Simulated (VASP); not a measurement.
Output of a VASP run:

File OUTCAR:
```
 ion  position               nearest neighbor table
   1  0.000  0.000  0.000-   2 3.31   2 3.31   2 3.31   2 3.31   2 3.31   2 3.31
   2  0.500  0.500  0.500-   1 3.31   1 3.31   1 3.31   1 3.31   1 3.31   1 3.31
  LATTYP: Found a face centered cubic cell.
 ALAT       =     6.6155258410
 Subroutine PRICEL returns:
 Original cell was already a primitive cell.
 Subroutine GETGRP returns: Found 48 space group operations
The static configuration has the point symmetry O_h .
The dynamic configuration has the point symmetry O_h .
 Subroutine INISYM returns: Found 48 space group operations
 Subroutine IBZKPT returns following result:
 Found     29 irreducible k-points:

 Following reciprocal coordinates:
            Coordinates               Weight
  0.000000  0.000000  0.000000      1.000000
  0.125000  0.000000  0.000000      8.000000
  0.250000  0.000000  0.000000      8.000000
  0.375000  0.000000  0.000000      8.000000
  0.500000  0.000000  0.000000      4.000000
  0.125000  0.125000  0.000000      6.000000
  0.250000  0.125000  0.000000     24.000000
  0.375000  0.125000  0.000000     24.000000
  0.500000  0.125000  0.000000     24.000000
 -0.375000  0.125000  0.000000     24.000000
 -0.250000  0.125000  0.000000     24.000000
 -0.125000  0.125000  0.000000     12.000000
  0.250000  0.250000  0.000000      6.000000
  0.375000  0.250000  0.000000     24.000000
  0.500000  0.250000  0.000000     24.000000
 -0.375000  0.250000  0.000000     24.000000
 -0.250000  0.250000  0.000000     12.000000
  0.375000  0.375000  0.000000      6.000000
  0.500000  0.375000  0.000000     24.000000
 -0.375000  0.375000  0.000000     12.000000
  0.500000  0.500000  0.000000      3.000000
  0.375000  0.250000  0.125000     24.000000
  0.500000  0.250000  0.125000     48.000000
 -0.375000  0.250000  0.125000     24.000000
  0.500000  0.375000  0.125000     24.000000
 -0.375000  0.375000  0.125000     48.000000
 -0.250000  0.375000  0.125000     24.000000
 -0.375000  0.500000  0.125000     12.000000
 -0.250000  0.500000  0.250000      6.000000
   k-points           NKPTS =     29   k-points in BZ     NKDIM =     29   number of bands    NBANDS=     12
   number of dos      NEDOS =    301   number of ions     NIONS =      2
   total plane-waves  NPLWV =  13824
   dimension x,y,z NGX =    24 NGY =   24 NGZ =   24
   dimension x,y,z NGXF=    48 NGYF=   48 NGZF=   48
   ions per type =               1   1
   PREC   = normal    normal or accurate (medium, high low for compatibility)
   ISTART =      0    job   : 0-new  1-cont  2-samecut
   ICHARG =      2    charge: 1-file 2-atom 10-const
   ISPIN  =      1    spin polarized calculation?
   LNONCOLLINEAR =      F non collinear calculations
   LSORBIT =      F    spin-orbit coupling
   INIWAV =      1    electr: 0-lowe 1-rand  2-diag
   ENCUT  =  400.0 eV  29.40 Ry    5.42 a.u.   7.63  7.63  7.63*2*pi/ulx,y,z
   NELM   =    100;   NELMIN=  4; NELMDL= -5     # of ELM steps
   EDIFF  = 0.1E-04   stopping-criterion for ELM
   LREAL  =      F    real-space projection
   NLSPLINE    = F    spline interpolate recip. space projectors
   LMAXMIX     =    4 max onsite mixed and CHGCAR
   VOSKOWN=      0    Vosko Wilk Nusair interpolation
   EDIFFG = -.3E-01   stopping-criterion for IOM
   NSW    =     20    number of steps for IOM
   NBLOCK =      1;   KBLOCK =     20    inner block; outer block
   IBRION =      2    ionic relax: 0-MD 1-quasi-New 2-CG
   NFREE  =      1    steps in history (QN), initial steepest desc. (CG)
   ISIF   =      2    stress and relaxation
   ISYM   =      2    0-nonsym 1-usesym 2-fastsym
   TEIN   =    0.0    initial temperature
   TEBEG  =    0.0;   TEEND  =   0.0 temperature during run
   SMASS  =  -3.00    Nose mass-parameter (am)
   PSTRESS=    0.0 pullay stress
   NELECT =      16.0000    total number of electrons
   EFERMI =   0.00;   METHOD = LEGACY
   ISMEAR =     0;   SIGMA  =   0.05  broadening in eV -4-tet -1-fermi 0-gaus
   IALGO  =     68    algorithm
...
```

OSZICAR:
```
       N       E                     dE             d eps       ncg     rms          rms(c)
DAV:   1     0.634737304232E+02    0.63474E+02   -0.61370E+03   696   0.942E+02
DAV:   2    -0.494778231612E+01   -0.68422E+02   -0.64262E+02   828   0.189E+02
DAV:   3    -0.875583643477E+01   -0.38081E+01   -0.37871E+01  1040   0.414E+01
DAV:   4    -0.894102642341E+01   -0.18519E+00   -0.18507E+00  1000   0.801E+00
DAV:   5    -0.894288533121E+01   -0.18589E-02   -0.18587E-02   988   0.886E-01    0.166E+01
RMM:   6    -0.883989310368E+01    0.10299E+00   -0.15273E-01   703   0.229E+00    0.979E+00
RMM:   7    -0.883727610150E+01    0.26170E-02   -0.31245E-01   815   0.322E+00    0.118E+00
RMM:   8    -0.883317740630E+01    0.40987E-02   -0.20090E-02   771   0.945E-01    0.490E-01
RMM:   9    -0.883237584701E+01    0.80156E-03   -0.78637E-03   786   0.421E-01    0.211E-01
RMM:  10    -0.883267697575E+01   -0.30113E-03   -0.27042E-03   836   0.237E-01    0.883E-02
RMM:  11    -0.883276486837E+01   -0.87893E-04   -0.73605E-04   756   0.111E-01    0.340E-02
RMM:  12    -0.883279150494E+01   -0.26637E-04   -0.21560E-04   678   0.580E-02    0.276E-02
RMM:  13    -0.883279828097E+01   -0.67760E-05   -0.63774E-05   592   0.353E-02
   1 F= -.88327983E+01 E0= -.88327983E+01  d E =-.883280E+01
```

### OUTCAR
```
------------------------ aborting loop because EDIFF is reached ----------------------------------------
  FORCE on cell =-STRESS in cart. coord.  units (eV):
  Direction    XX          YY          ZZ          XY          YZ          ZX
  --------------------------------------------------------------------------------------
  Total       -0.0085835     -0.0085835     -0.0085835     -0.0000000      0.0000000     -0.0000000
  in kB       -0.1899954     -0.1899954     -0.1899954     -0.0000000      0.0000000     -0.0000000
  external PRESSURE =      -0.1899954 kB  Pullay stress =       0.0000000 kB
  volume of cell :       72.38
      direct lattice vectors                 reciprocal lattice vectors
     0.000000000  3.307762921  3.307762921    -0.151159564  0.151159564  0.151159564
     3.307762921  0.000000000  3.307762921     0.151159564 -0.151159564  0.151159564
     3.307762921  3.307762921  0.000000000     0.151159564  0.151159564 -0.151159564
 POSITION                                       TOTAL-FORCE (eV/Angst)
 -----------------------------------------------------------------------------------
      0.00000      0.00000      0.00000         0.000000      0.000000     -0.000000
      3.30776      3.30776      3.30776         0.000000      0.000000      0.000000
 -----------------------------------------------------------------------------------
    total drift:                                0.000000     -0.000000     -0.000000
  FREE ENERGIE OF THE ION-ELECTRON SYSTEM (eV)
  ---------------------------------------------------
  free  energy   TOTEN  =        -8.8327982810 eV

  energy  without entropy=       -8.8327982810  energy(sigma->0) =       -8.83279828

 reached required accuracy - stopping structural energy minimisation
```
(Selected blocks of OUTCAR.)

**POSCAR**
```
SrTe
1
   -0.0000000000     3.3077629205     3.3077629205
    3.3077629205    -0.0000000000     3.3077629205
    3.3077629205     3.3077629205    -0.0000000000
Sr Te
1 1
Direct
  0.0000000000   0.0000000000   0.0000000000
  0.5000000000   0.5000000000   0.5000000000
```

Problem. Reconstruct the remaining input files.

Solution. One answer among several that fit: the input of the run itself, PBEsol GGA, plane waves, VASP's PBE PAW potentials (set 64).

**INCAR**
```
ENCUT=400   # plane-wave cut-off (eV)
GGA=PS
NELMIN=4
LWAVE=.FALSE.
LASPH=.TRUE.
NSW=20   # most ionic steps
SIGMA=0.05   # width (eV)
LCHARG=.FALSE.
LREAL=.FALSE.
EDIFF=1E-5
ALGO=Fast   # Davidson, then RMM-DIIS
IBRION=2   # conjugate gradients
ISIF=2   # forces and stress, cell fixed
NELM=100   # most electronic steps
ISMEAR=0
PREC=Normal
LMAXMIX=4
EDIFFG=-0.03   # ionic stop
SYSTEM=SrTe
```

**KPOINTS**
```
Automatic mesh
0
Gamma
8 8 8
0 0 0
```

POTCAR, in this order: Sr_sv Te (PBE.64 set). Program: vasp_std.

The compound is SrTe in the rock salt structure. It was relaxed first.
